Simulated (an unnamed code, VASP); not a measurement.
**V3RuN in VASP and in the unnamed code**

```
Ru V N
1.0
     3.88997    0.00000    0.00000
     0.00000    3.88997    0.00000
     0.00000    0.00000    3.88997
Ru V N
1 3 1
Direct
  0.00000 0.00000 0.00000
  0.00000 0.50000 0.50000
  0.50000 0.00000 0.50000
  0.50000 0.50000 0.00000
  0.50000 0.50000 0.50000
```

The cell was built by a generator and needn't be a form met in nature.

Alike in both runs: task relaxation of cell and atoms; functional PBE; k mesh 5 × 5 × 5; no spin polarisation.

|  | VASP | unnamed code |
| --- | --- | --- |
| version | VASP 6.6.1 | unnamed code |
| potentials or method | VASP PAW PBE potentials, release 64 (Ru_pv, V_sv, N) | PAW plane waves |
| plane-wave cutoff (eV) | 600 | 450 |
| occupations | fermi-dirac, width 0.1 eV | fermi-dirac |
| valence electrons in the cell | 58 | 60 |

|  | VASP | unnamed code | unnamed code less VASP |
| --- | --- | --- | --- |
| gap on the k mesh at the Fermi level, each at its own relaxed structure (eV) | none | none | - |
| relaxed volume (Å³/atom) | 12.01 | 11.99 | -0.026 |
| relaxed cell length with the largest relative difference (Å) | 3.916 | 3.913 | -0.0028 |
| energy change over the relaxation (meV/atom) | -4 | -3 | +0.7 |

A gap of «none» marks a metal or a gap that the smearing closes. The two sets of potentials don't hold the same shells in valence.

Caveats: the run has no spin polarisation. With open d or f shells a metallic result of PBE can be an artefact of self-interaction; +U or a hybrid may open a gap.
